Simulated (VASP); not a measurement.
A convergence study with VASP on Ti (hcp): a few settings are varied, all else stays as given below, so the limit is that of these other settings. The cell's lengths are 1 % over those of the tabulated start and one atom is moved, so it is off equilibrium.

```yaml
crystal:
  lattice:
    - [1.48975, -2.58032, 0.00000]
    - [1.48975, 2.58032, 0.00000]
    - [0.00000, 0.00000, 4.72680]
  atoms:
    - { symbol: Ti, position: [0.33333, 0.66667, 0.25000] }
    - { symbol: Ti, position: [0.68701, 0.35367, 0.75000] }
```

These are LDA (Ceperley-Alder, Perdew-Zunger), VASP's LDA PAW potentials (set 64) (plane waves; VASP 6.6.1) values and carry that method's errors. The last row used: LREAL = Auto, 600 eV cut-off, 12×12×7 Γ-centred mesh, first-order Methfessel-Paxton smearing of 0.10 eV, potentials Ti_sv.

```json
[
 {"setting": "ENCUT = 300, LREAL = .FALSE., PREC = Normal", "E (eV/atom)": "-8.4467", "pressure (GPa)": "-12.48", "largest force (eV/Å)": "0.080", "plane waves": "446"},
 {"setting": "ENCUT = 400, LREAL = .FALSE., PREC = Normal", "E (eV/atom)": "-8.4537", "pressure (GPa)": "-13.04", "largest force (eV/Å)": "0.078", "plane waves": "687"},
 {"setting": "ENCUT = 500, LREAL = .FALSE., PREC = Normal", "E (eV/atom)": "-8.4601", "pressure (GPa)": "-12.42", "largest force (eV/Å)": "0.079", "plane waves": "941"},
 {"setting": "ENCUT = 600, LREAL = .FALSE., PREC = Normal", "E (eV/atom)": "-8.4597", "pressure (GPa)": "-12.38", "largest force (eV/Å)": "0.079", "plane waves": "1230"},
 {"setting": "ENCUT = 300, LREAL = .FALSE., PREC = Accurate", "E (eV/atom)": "(withheld)", "pressure (GPa)": "(withheld)", "largest force (eV/Å)": "0.080", "plane waves": "446"},
 {"setting": "ENCUT = 400, LREAL = .FALSE., PREC = Accurate", "E (eV/atom)": "-8.4537", "pressure (GPa)": "-13.05", "largest force (eV/Å)": "0.079", "plane waves": "687"},
 {"setting": "ENCUT = 500, LREAL = .FALSE., PREC = Accurate", "E (eV/atom)": "-8.4601", "pressure (GPa)": "-12.42", "largest force (eV/Å)": "0.079", "plane waves": "941"},
 {"setting": "ENCUT = 600, LREAL = .FALSE., PREC = Accurate", "E (eV/atom)": "-8.4597", "pressure (GPa)": "-12.38", "largest force (eV/Å)": "0.079", "plane waves": "1230"},
 {"setting": "ENCUT = 300, LREAL = Auto, PREC = Normal", "E (eV/atom)": "-8.4470", "pressure (GPa)": "-12.47", "largest force (eV/Å)": "0.081", "plane waves": "446"},
 {"setting": "ENCUT = 400, LREAL = Auto, PREC = Normal", "E (eV/atom)": "-8.4513", "pressure (GPa)": "-13.03", "largest force (eV/Å)": "0.078", "plane waves": "687"},
 {"setting": "ENCUT = 500, LREAL = Auto, PREC = Normal", "E (eV/atom)": "-8.4607", "pressure (GPa)": "-12.68", "largest force (eV/Å)": "0.066", "plane waves": "941"},
 {"setting": "ENCUT = 600, LREAL = Auto, PREC = Normal", "E (eV/atom)": "-8.4591", "pressure (GPa)": "-12.31", "largest force (eV/Å)": "0.086", "plane waves": "1230"},
 {"setting": "ENCUT = 300, LREAL = Auto, PREC = Accurate", "E (eV/atom)": "-8.4461", "pressure (GPa)": "-12.49", "largest force (eV/Å)": "0.080", "plane waves": "446"},
 {"setting": "ENCUT = 400, LREAL = Auto, PREC = Accurate", "E (eV/atom)": "-8.4533", "pressure (GPa)": "-13.04", "largest force (eV/Å)": "0.079", "plane waves": "687"},
 {"setting": "ENCUT = 500, LREAL = Auto, PREC = Accurate", "E (eV/atom)": "-8.4610", "pressure (GPa)": "-12.34", "largest force (eV/Å)": "0.072", "plane waves": "941"},
 {"setting": "ENCUT = 600, LREAL = Auto, PREC = Accurate", "E (eV/atom)": "(withheld)", "pressure (GPa)": "(withheld)", "largest force (eV/Å)": "0.079", "plane waves": "1230"}
]
```

Q: What belongs in the gaps?

A: 
- ENCUT = 300, LREAL = .FALSE., PREC = Accurate, E (eV/atom): -8.4465
- ENCUT = 300, LREAL = .FALSE., PREC = Accurate, pressure (GPa): -12.50
- ENCUT = 600, LREAL = Auto, PREC = Accurate, E (eV/atom): -8.4596
- ENCUT = 600, LREAL = Auto, PREC = Accurate, pressure (GPa): -12.39

Left out are rungs that failed or repeat a setting and relaxations that didn't move; long series are thinned to 24 rows.

The compound is Ti in the hcp structure. The cell was not relaxed at this level, it is distorted from the ideal structure.
